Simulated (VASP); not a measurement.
All values below come from PBEsol GGA, VASP's PBE PAW potentials (set 64) (plane waves; VASP).

Input for VASP

**INCAR**
```
PREC = Accurate
LCHARG = F
IBRION = 2   # conjugate gradients
LWAVE = F
PSTRESS = 50   # kbar
ALGO = Normal   # blocked Davidson
ENCUT = 620   # plane-wave cut-off (eV)
SIGMA = 0.05   # width (eV)
SYSTEM = KF
LASPH = T   # aspherical one-centre terms
NSW = 40   # most ionic steps
ISIF = 3   # ions, shape and volume
NELM = 100
EDIFFG = -0.02   # ionic stop
LREAL = F
EDIFF = 1E-6
GGA = PS   # PBEsol
ISMEAR = 0   # Gaussian
```

KPOINTS:
```
Automatic mesh
0
Gamma
9 9 9
0 0 0
```

### POSCAR
```
KF
1
    0.0000000000     2.5578602593     2.5578602593
    2.5578602593     0.0000000000     2.5578602593
    2.5578602593     2.5578602593     0.0000000000
K F
1 1
Direct
  0.0000000000   0.0000000000   0.0000000000
  0.5000000000   0.5000000000   0.5000000000
```

POTCAR, in this order: K_sv F (PBE.64 set). Program: vasp_std.

The run wrote:

File OUTCAR:
```
 ion  position               nearest neighbor table
   1  0.000  0.000  0.000-   2 2.56   2 2.56   2 2.56   2 2.56   2 2.56   2 2.56
   2  0.500  0.500  0.500-   1 2.56   1 2.56   1 2.56   1 2.56   1 2.56   1 2.56
  LATTYP: Found a face centered cubic cell.
 ALAT       =     5.1157205186
 Subroutine PRICEL returns:
 Original cell was already a primitive cell.
 Subroutine GETGRP returns: Found 48 space group operations
The static configuration has the point symmetry O_h .
The dynamic configuration has the point symmetry O_h .
 Subroutine INISYM returns: Found 48 space group operations
 Subroutine IBZKPT returns following result:
 Found     35 irreducible k-points:

 Following reciprocal coordinates:
            Coordinates               Weight
  0.000000  0.000000  0.000000      1.000000
  0.111111  0.000000  0.000000      8.000000
  0.222222  0.000000  0.000000      8.000000
  0.333333  0.000000  0.000000      8.000000
  0.444444  0.000000  0.000000      8.000000
  0.111111  0.111111  0.000000      6.000000
  0.222222  0.111111  0.000000     24.000000
  0.333333  0.111111  0.000000     24.000000
  0.444444  0.111111  0.000000     24.000000
 -0.444444  0.111111  0.000000     24.000000
 -0.333333  0.111111  0.000000     24.000000
 -0.222222  0.111111  0.000000     24.000000
 -0.111111  0.111111  0.000000     12.000000
  0.222222  0.222222  0.000000      6.000000
  0.333333  0.222222  0.000000     24.000000
  0.444444  0.222222  0.000000     24.000000
 -0.444444  0.222222  0.000000     24.000000
 -0.333333  0.222222  0.000000     24.000000
 -0.222222  0.222222  0.000000     12.000000
  0.333333  0.333333  0.000000      6.000000
  0.444444  0.333333  0.000000     24.000000
 -0.444444  0.333333  0.000000     24.000000
 -0.333333  0.333333  0.000000     12.000000
  0.444444  0.444444  0.000000      6.000000
 -0.444444  0.444444  0.000000     12.000000
  0.333333  0.222222  0.111111     24.000000
  0.444444  0.222222  0.111111     48.000000
 -0.444444  0.222222  0.111111     48.000000
  0.444444  0.333333  0.111111     24.000000
 -0.444444  0.333333  0.111111     48.000000
 -0.333333  0.333333  0.111111     48.000000
 -0.222222  0.333333  0.111111     24.000000
 -0.444444  0.444444  0.111111     24.000000
 -0.333333  0.444444  0.111111     24.000000
 -0.333333  0.444444  0.222222     24.000000
   k-points           NKPTS =     35   k-points in BZ     NKDIM =     35   number of bands    NBANDS=     12
   number of dos      NEDOS =    301   number of ions     NIONS =      2
   total plane-waves  NPLWV =  27000
   dimension x,y,z NGX =    30 NGY =   30 NGZ =   30
   dimension x,y,z NGXF=    60 NGYF=   60 NGZF=   60
   ions per type =               1   1
   PREC   = accura    normal or accurate (medium, high low for compatibility)
   ISTART =      0    job   : 0-new  1-cont  2-samecut
   ICHARG =      2    charge: 1-file 2-atom 10-const
   ISPIN  =      1    spin polarized calculation?
   LNONCOLLINEAR =      F non collinear calculations
   LSORBIT =      F    spin-orbit coupling
   INIWAV =      1    electr: 0-lowe 1-rand  2-diag
   ENCUT  =  620.0 eV  45.57 Ry    6.75 a.u.   7.34  7.34  7.34*2*pi/ulx,y,z
   NELM   =    100;   NELMIN=  2; NELMDL= -5     # of ELM steps
   EDIFF  = 0.1E-05   stopping-criterion for ELM
   LREAL  =      F    real-space projection
   NLSPLINE    = F    spline interpolate recip. space projectors
   LMAXMIX     =    2 max onsite mixed and CHGCAR
   VOSKOWN=      0    Vosko Wilk Nusair interpolation
   EDIFFG = -.2E-01   stopping-criterion for IOM
   NSW    =     40    number of steps for IOM
   NBLOCK =      1;   KBLOCK =     40    inner block; outer block
   IBRION =      2    ionic relax: 0-MD 1-quasi-New 2-CG
...
```

OSZICAR:
```
       N       E                     dE             d eps       ncg     rms          rms(c)
DAV:   1     0.130287149610E+03    0.13029E+03   -0.96641E+03   840   0.152E+03
DAV:   2    -0.404404663306E+01   -0.13433E+03   -0.12127E+03  1052   0.352E+02
DAV:   3    -0.941658994778E+01   -0.53725E+01   -0.53458E+01  1060   0.684E+01
DAV:   4    -0.956259796816E+01   -0.14601E+00   -0.14588E+00  1272   0.100E+01
DAV:   5    -0.956453361910E+01   -0.19357E-02   -0.19356E-02  1072   0.114E+00    0.624E+00
DAV:   6    -0.849262263534E+01    0.10719E+01   -0.36760E+00   904   0.193E+01    0.482E+00
DAV:   7    -0.846598885774E+01    0.26634E-01   -0.11901E-01  1128   0.330E+00    0.293E+00
DAV:   8    -0.846016588315E+01    0.58230E-02   -0.47499E-02   916   0.267E+00    0.213E-01
DAV:   9    -0.846129366293E+01   -0.11278E-02   -0.68635E-03  1112   0.724E-01    0.115E-01
DAV:  10    -0.846159995395E+01   -0.30629E-03   -0.84821E-04   968   0.314E-01    0.605E-02
DAV:  11    -0.846174159474E+01   -0.14164E-03   -0.33434E-04   884   0.163E-01    0.250E-02
DAV:  12    -0.846172800491E+01    0.13590E-04   -0.85200E-05  1088   0.895E-02    0.767E-03
DAV:  13    -0.846172740738E+01    0.59752E-06   -0.43581E-06   900   0.226E-02
   1 F= -.74171999E+01 E0= -.74171999E+01  d E =-.741720E+01
```

### OUTCAR
```
------------------------ aborting loop because EDIFF is reached ----------------------------------------
  FORCE on cell =-STRESS in cart. coord.  units (eV):
  Direction    XX          YY          ZZ          XY          YZ          ZX
  --------------------------------------------------------------------------------------
  Total        1.0396751      1.0396751      1.0396751     -0.0000000     -0.0000000      0.0000000
  in kB       49.7677232     49.7677232     49.7677232     -0.0000000     -0.0000000      0.0000000
  external PRESSURE =      -0.2322768 kB  Pullay stress =      50.0000000 kB
  volume of cell :       33.47
      direct lattice vectors                 reciprocal lattice vectors
     0.000000000  2.557860259  2.557860259    -0.195475886  0.195475886  0.195475886
     2.557860259  0.000000000  2.557860259     0.195475886 -0.195475886  0.195475886
     2.557860259  2.557860259  0.000000000     0.195475886  0.195475886 -0.195475886
  FREE ENERGIE OF THE ION-ELECTRON SYSTEM (eV)
  ---------------------------------------------------
  free  energy   TOTEN  =        -8.4617274074 eV

  energy  without entropy=       -8.4617274074  energy(sigma->0) =       -8.46172741
  enthalpy is  TOTEN    =        -7.4171999493 eV   P V=        1.0445274581

 reached required accuracy - stopping structural energy minimisation
```
(Selected blocks of OUTCAR.)

The compound is KF in the rock salt structure. It was relaxed first under an external pressure of 5 GPa.
